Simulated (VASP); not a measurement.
# ErAs (Pm-3m) in VASP: a series of runs

ErAs is run at these levels: PBE; tasks: single point.

Everything below comes from runs of VASP 6.6.1. Logs are shortened: lines on timing, memory, paths and dates and some standing lists are left out, and cuts for length are marked.

### Step 1. The cell of the first run

It takes space group Pm-3m (No. 221, cubic). The conventional cell has a = 3.536 Å, b = 3.536 Å, c = 3.536 Å, α = 90.00°, β = 90.00°, γ = 90.00°. Within 4.0 Å of Er (site symmetry m-3m) lie 8 As at 3.06 Å and 6 Er at 3.54 Å. As (site symmetry m-3m) has 8 Er at 3.06 Å and 6 As at 3.54 Å within 4.0 Å.

The cell was generated, and may not be a known phase.

### Step 2. Single point, PBE

File INCAR:

```
SYSTEM = ErAs
  PREC = Accurate
  ENCUT = 500
  EDIFF = 1E-6
  ISMEAR = 0
  SIGMA = 0.1
  LREAL = .False.
  LASPH = .True.
  NELM = 200
  ALGO = Normal
  ISIF = 2
  LWAVE = .False.
  LCHARG = .True.
  GGA = PE
  LELF = .True.
  LVHAR = .True.
  NBANDS = 14
  GGA_COMPAT = .False.
  LMAXMIX = 6
```

File KPOINTS:

```
Automatic mesh
0
Gamma
  6 6 6
  0 0 0
```

File POSCAR:

```
ErAs
1.0
    3.5364780323      0.0000000000      0.0000000000
    0.0000000000      3.5364780323      0.0000000000
    0.0000000000      0.0000000000      3.5364780323
Er As
1 1
Direct
    0.5000000000      0.5000000000      0.5000000000
    0.0000000000      0.0000000000      0.0000000000
```

Potentials or basis: VASP PAW PBE potentials, release 64 (Er_3, As), 4f in core.

On the command line:

```sh
> cat potpaw_PBE.64/Er_3/POTCAR potpaw_PBE.64/As/POTCAR > POTCAR
> mpirun -np 1 vasp_std > vasp.out
```

OUTCAR:

```text
SYSTEM = ErAs
   PREC = Accurate
   ENCUT = 500
   EDIFF = 1E-6
   ISMEAR = 0
   LREAL = .False.
   LASPH = .True.
   NELM = 200
   ISIF = 2
   GGA = PE

 ion  position               nearest neighbor table
   1  0.500  0.500  0.500-   2 3.06   2 3.06   2 3.06   2 3.06   2 3.06   2 3.06   2 3.06   2 3.06

   2  0.000  0.000  0.000-   1 3.06   1 3.06   1 3.06   1 3.06   1 3.06   1 3.06   1 3.06   1 3.06

  LATTYP: Found a simple cubic cell.
 ALAT       =     3.5364780323

  Lattice vectors:

 A1 = (   3.5364780323,   0.0000000000,   0.0000000000)
 A2 = (   0.0000000000,   3.5364780323,   0.0000000000)
 A3 = (   0.0000000000,   0.0000000000,   3.5364780323)

Analysis of symmetry for initial positions (statically):
=====================================================================
 Subroutine PRICEL returns:
 Original cell was already a primitive cell.

 Routine SETGRP: Setting up the symmetry group for a
 simple cubic supercell.

 Subroutine GETGRP returns: Found 48 space group operations
 (whereof 48 operations were pure point group operations)
 out of a pool of 48 trial point group operations.

The static configuration has the point symmetry O_h .

Analysis of symmetry for dynamics (positions and initial velocities):
=====================================================================
 Subroutine PRICEL returns:
 Original cell was already a primitive cell.

 Routine SETGRP: Setting up the symmetry group for a
 simple cubic supercell.

 Subroutine GETGRP returns: Found 48 space group operations
 (whereof 48 operations were pure point group operations)
 out of a pool of 48 trial point group operations.

The dynamic configuration has the point symmetry O_h .

 Subroutine INISYM returns: Found 48 space group operations
 (whereof 48 operations are pure point group operations),
 and found     1 'primitive' translations

----------------------------------------------------------------------------------------

                                     Primitive cell

  volume of cell :      44.2296

  direct lattice vectors                    reciprocal lattice vectors
     3.536478032  0.000000000  0.000000000     0.282767203  0.000000000  0.000000000
     0.000000000  3.536478032  0.000000000     0.000000000  0.282767203  0.000000000
     0.000000000  0.000000000  3.536478032     0.000000000  0.000000000  0.282767203

  length of vectors
     3.536478032  3.536478032  3.536478032     0.282767203  0.282767203  0.282767203

  position of ions in fractional coordinates (direct lattice)
     0.500000000  0.500000000  0.500000000
     0.000000000  0.000000000  0.000000000

  ion indices of the primitive-cell ions
   primitive index   ion index
                 1           1
                 2           2

----------------------------------------------------------------------------------------

 KPOINTS: Automatic mesh

Automatic generation of k-mesh.
 Grid dimensions read from file:
 generate k-points for:    6    6    6

 Generating k-lattice:

  Cartesian coordinates                     Fractional coordinates (reciprocal lattice)
     0.047127867  0.000000000  0.000000000     0.166666667  0.000000000  0.000000000
     0.000000000  0.047127867  0.000000000     0.000000000  0.166666667  0.000000000
     0.000000000  0.000000000  0.047127867     0.000000000  0.000000000  0.166666667

  Length of vectors
     0.047127867  0.047127867  0.047127867

  Shift w.r.t. Gamma in fractional coordinates (k-lattice)
     0.000000000  0.000000000  0.000000000

 Subroutine IBZKPT returns following result:
 ===========================================

 Found     20 irreducible k-points:

 Following reciprocal coordinates:
            Coordinates               Weight
  0.000000  0.000000  0.000000      1.000000
  0.166667  0.000000  0.000000      6.000000
  0.333333  0.000000  0.000000      6.000000
  0.500000  0.000000  0.000000      3.000000
  0.166667  0.166667  0.000000     12.000000
  0.333333  0.166667  0.000000     24.000000
[... 12 lines left out ...]
  0.500000  0.500000  0.333333      6.000000
  0.500000  0.500000  0.500000      1.000000
   k-points           NKPTS =     20   k-points in BZ     NKDIM =     20   number of bands    NBANDS=     14
   number of dos      NEDOS =    301   number of ions     NIONS =      2
   total plane-waves  NPLWV =  21952
   dimension x,y,z NGX =    28 NGY =   28 NGZ =   28
   dimension x,y,z NGXF=    56 NGYF=   56 NGZF=   56
   ions per type =               1   1
   NGX,Y,Z   is equivalent  to a cutoff of  13.16, 13.16, 13.16 a.u.
   NGXF,Y,Z  is equivalent  to a cutoff of  26.32, 26.32, 26.32 a.u.
 SYSTEM =  ErAs
   PREC   = accura    normal or accurate (medium, high low for compatibility)
   ISTART =      0    job   : 0-new  1-cont  2-samecut
   ICHARG =      2    charge: 1-file 2-atom 10-const
   ISPIN  =      1    spin polarized calculation?
   LNONCOLLINEAR =      F non collinear calculations
   LSORBIT =      F    spin-orbit coupling
   LASPH  =      T    aspherical Exc in radial PAW
   ENCUT  =  500.0 eV  36.75 Ry    6.06 a.u.   6.45  6.45  6.45*2*pi/ulx,y,z
   NELM   =    200;   NELMIN=  2; NELMDL= -5     # of ELM steps
   EDIFF  = 0.1E-05   stopping-criterion for ELM
   LREAL  =      F    real-space projection
   EDIFFG = 0.1E-04   stopping-criterion for IOM
   NSW    =      0    number of steps for IOM
   IBRION =     -1    ionic relax: 0-MD 1-quasi-New 2-CG
   NFREE  =      0    steps in history (QN), initial steepest desc. (CG)
   ISIF   =      2    stress and relaxation
   ISYM   =      2    0-nonsym 1-usesym 2-fastsym
   POTIM  = 0.5000    time-step for ionic-motion
   TEBEG  =    0.0;   TEEND  =   0.0 temperature during run
   PSTRESS=    0.0 pullay stress
   NELECT =      14.0000    total number of electrons
   NUPDOWN=      -1.0000    fix difference up-down
   EMIN   =  10.00;   EMAX   =-10.00  energy-range for DOS
   EFERMI =   0.00;   METHOD = LEGACY
   ISMEAR =     0;   SIGMA  =   0.10  broadening in eV -4-tet -1-fermi 0-gaus
   EFERMI_NEDOS =   21; number of points for ismear=-14 and -15
   IALGO  =     38    algorithm
   IMIX   =      4    mixing-type and parameters
     AMIX     =   0.40;   BMIX     =  1.00
     AMIX_MAG =   1.60;   BMIX_MAG =  1.00
  volume/ion in A,a.u.               =      22.11       149.24
  Fermi-wavevector in a.u.,A,eV,Ry     =   1.115698  2.108363 16.936279  1.244781
  Thomas-Fermi vector in A             =   2.252305
   LORBIT       =      0    0 simple, 1 ext, 2 COOP (PROOUT), +10 PAW based schemes
   GGA     = PE    functional components
   LHFCALC =     F    Hartree Fock is set to
   AEXX    =    0.0000 exact exchange contribution
   IVDW    =     0    specifies the selected vdW correction
   LEPSILON=     F    determine dielectric tensor
   LRPA    =     F    only Hartree local field effects (RPA)
 non-spin polarized calculation
 Gauss-broadening in eV      SIGMA  =   0.10
  energy-cutoff  :      500.00
  volume of cell :       44.23
 maximum number of plane-waves:      1141
 NGX is ok and might be reduce to    28
   NGX = 13   NGY = 13   NGZ = 13

 number of electron      14.0000001 magnetization

 Free energy of the ion-electron system (eV)
  ---------------------------------------------------
  ext. energy  EPLUGINS =         0.00000000
  ---------------------------------------------------
  free energy    TOTEN  =       -11.17588586 eV

  energy without entropy =      -11.16789505  energy(sigma->0) =      -11.17189045

 E-fermi :   5.0627     XC(G=0): -10.6596

 val. band max:        5.0311464250   @ k =   0.5000   0.3333   0.0000
 cond. band min:       5.1311935387   @ k =   0.3333   0.3333   0.0000
 fundamental gap:      0.1000471138
 Fermi energy:         5.0626920326

 k-point     1 :       0.0000    0.0000    0.0000
  band No.  band energies     occupation
      1     -19.8311      2.00000
      2     -19.8311      2.00000
      3     -19.8311      2.00000
      4      -6.9172      2.00000
      5       4.3015      2.00000
      6       4.3015      2.00000
      7       5.3351      0.00012
      8       5.3351      0.00012
      9       5.3351      0.00012
     10       7.8165      0.00000
     11       9.2627      0.00000
     12       9.2627      0.00000
     13       9.2627      0.00000
     14      15.4304      0.00000

 k-point     2 :       0.1667    0.0000    0.0000
  band No.  band energies     occupation
      1     -19.9166      2.00000
      2     -19.8230      2.00000
      3     -19.8230      2.00000
      4      -6.6066      2.00000
      5       2.6128      2.00000
      6       4.5040      2.00000
      7       4.9934      1.67303
      8       4.9934      1.67303
      9       5.9642      0.00000
     10       9.3630      0.00000
     11       9.5171      0.00000
     12       9.7185      0.00000
     13       9.7185      0.00000
     14      13.7470      0.00000

 k-point     3 :       0.3333    0.0000    0.0000
  band No.  band energies     occupation
      1     -20.0827      2.00000
      2     -19.8068      2.00000
      3     -19.8068      2.00000
      4      -5.8444      2.00000
      5       0.3561      2.00000
      6       4.4235      2.00000
      7       4.4235      2.00000
      8       4.9931      1.67493
      9       7.9830      0.00000
     10       9.5792      0.00000
     11      10.8364      0.00000
     12      10.8364      0.00000
     13      11.2011      0.00000
     14      11.6856      0.00000
[... 256 lines left out ...]
 k-point    19 :       0.5000    0.5000    0.3333
  band No.  band energies     occupation
      1     -20.0679      2.00000
      2     -20.0679      2.00000
      3     -19.9864      2.00000
      4      -4.2541      2.00000
      5       1.0166      2.00000
      6       1.0166      2.00000
      7       1.7952      2.00000
      8       6.9286      0.00000
      9       8.4924      0.00000
     10       8.4924      0.00000
     11      11.2797      0.00000
     12      11.8695      0.00000
     13      12.2504      0.00000
     14      13.4956      0.00000

 k-point    20 :       0.5000    0.5000    0.5000
  band No.  band energies     occupation
      1     -20.0560      2.00000
      2     -20.0560      2.00000
      3     -20.0560      2.00000
      4      -3.8426      2.00000
      5       0.7816      2.00000
      6       0.7816      2.00000
      7       0.7816      2.00000
      8       9.0171      0.00000
      9       9.0171      0.00000
     10       9.0171      0.00000
     11      11.3238      0.00000
     12      11.3238      0.00000
     13      12.8155      0.00000
     14      12.8155      0.00000

------------------------ aborting loop because EDIFF is reached ----------------------------------------

  FORCE on cell =-STRESS in cart. coord.  units (eV):
  Direction    XX          YY          ZZ          XY          YZ          ZX
  --------------------------------------------------------------------------------------
  -------------------------------------------------------------------------------------
  Total        0.1931612      0.1931612      0.1931612     -0.0000000     -0.0000000      0.0000000
  in kB        6.9970929      6.9970929      6.9970929     -0.0000000     -0.0000000      0.0000000
  external PRESSURE =       6.9970929 kB  Pullay stress =       0.0000000 kB

 VOLUME and BASIS-vectors are now :
 -----------------------------------------------------------------------------
  energy-cutoff  :      500.00
  volume of cell :       44.23
      direct lattice vectors                 reciprocal lattice vectors
     3.536478032  0.000000000  0.000000000     0.282767203  0.000000000  0.000000000
     0.000000000  3.536478032  0.000000000     0.000000000  0.282767203  0.000000000
     0.000000000  0.000000000  3.536478032     0.000000000  0.000000000  0.282767203

 POSITION                                       TOTAL-FORCE (eV/Angst)
 -----------------------------------------------------------------------------------
      1.76824      1.76824      1.76824         0.000000      0.000000      0.000000
      0.00000      0.00000      0.00000         0.000000      0.000000      0.000000
 -----------------------------------------------------------------------------------
    total drift:                                0.000000      0.000000      0.000000

  FREE ENERGIE OF THE ION-ELECTRON SYSTEM (eV)
  ---------------------------------------------------
  free  energy   TOTEN  =       -11.1758858586 eV

  energy  without entropy=      -11.1678950457  energy(sigma->0) =      -11.17189045
```

It took 26 s on 1 thread of Intel Xeon 8259CL, shared host; peak memory 0.16 GiB.

What came out:

```yaml
Free_energy: -11.1759 eV
Pressure: 0.7 GPa
Band_gap_on_the_k_mesh: zero (bands 7 and 8 overlap by 0.51 eV)
```

Levels at points of the mesh, in eV from the Fermi level:
```
           k point  band 3  band 4  band 5  band 6  band 7  band 8  band 9  band 10  band 11  band 12
(0.00, 0.00, 0.00)  -24.89  -11.98   -0.76   -0.76    0.27    0.27    0.27     2.75     4.20     4.20
(0.50, 0.00, 0.00)  -24.86  -10.39   -5.75   -0.89   -0.89    0.24    4.63     5.34     5.75     5.83
(0.50, 0.50, 0.00)  -24.83  -10.15   -3.21   -3.21   -1.00    1.46    2.20     2.20     2.89     6.09
(0.50, 0.50, 0.50)  -25.12   -8.91   -4.28   -4.28   -4.28    3.95    3.95     3.95     6.26     6.26
```

Caveat: spin-orbit coupling is left out, which moves the levels of the heavy elements; the 4f electrons are frozen in the core, so they carry no moment and show no levels. Spin polarisation is off, so any magnetic state and its effect on volume and gap are missing.

### Step 3. Single point, PBE

This run uses another cell than the first one, of 23.91 Å³/atom.

File INCAR:

```
  PREC = Accurate
  ENCUT = 500
  EDIFF = 1E-6
  ISMEAR = 0
  SIGMA = 0.1
  LREAL = F
  LASPH = T
  NELM = 200
  ALGO = Normal
  ISIF = 2
  LWAVE = F
  LCHARG = F
  GGA = PE
  NBANDS = 14
  GGA_COMPAT = F
  LMAXMIX = 6
```

File KPOINTS:

```
Automatic mesh
0
Gamma
  6 6 6
```

File POSCAR:

```
ErAs
1.0
    3.6297678600      0.0000000000      0.0000000000
    0.0000000000      3.6297678600      0.0000000000
    0.0000000000      0.0000000000      3.6297678600
Er As
1 1
Direct
    0.5000000000      0.5000000000      0.5000000000
    0.0000000000      0.0000000000      0.0000000000
```

Potentials or basis: VASP PAW PBE potentials, release 64 (Er_3, As), 4f in core.

On the command line:

```sh
> cat potpaw_PBE.64/Er_3/POTCAR potpaw_PBE.64/As/POTCAR > POTCAR
> mpirun -np 1 vasp_std > vasp.out
```

Wall time 24 s (1 thread of Intel Xeon 8259CL, shared host); peak memory 0.16 GiB.

The run converged. Its results:

* Free energy: -11.1255 eV
* Pressure: -4.8 GPa
* Band gap on the k mesh: zero (bands 7 and 8 overlap by 0.44 eV)

Levels at points of the mesh, in eV from the Fermi level:
```csv
k point,band 3,band 4,band 5,band 6,band 7,band 8,band 9,band 10,band 11,band 12
"(0.00, 0.00, 0.00)",-25.18,-11.61,-0.61,-0.61,0.17,0.17,0.17,2.01,3.88,3.88
"(0.50, 0.00, 0.00)",-25.15,-10.25,-5.44,-0.83,-0.83,0.29,4.26,4.87,5.20,5.74
"(0.50, 0.50, 0.00)",-25.13,-9.96,-3.08,-3.08,-0.96,1.30,2.10,2.10,2.54,5.55
"(0.50, 0.50, 0.50)",-25.35,-8.93,-3.94,-3.94,-3.94,3.62,3.62,3.62,5.70,5.70
```

Caveat: the cell stands under tension; spin-orbit coupling is left out, which moves the levels of the heavy elements; the 4f electrons are frozen in the core, so they carry no moment and show no levels. Spin polarisation is off, so any magnetic state and its effect on volume and gap are missing.

The gap in the log of VASP goes by the Fermi energy; the results here count the filled bands.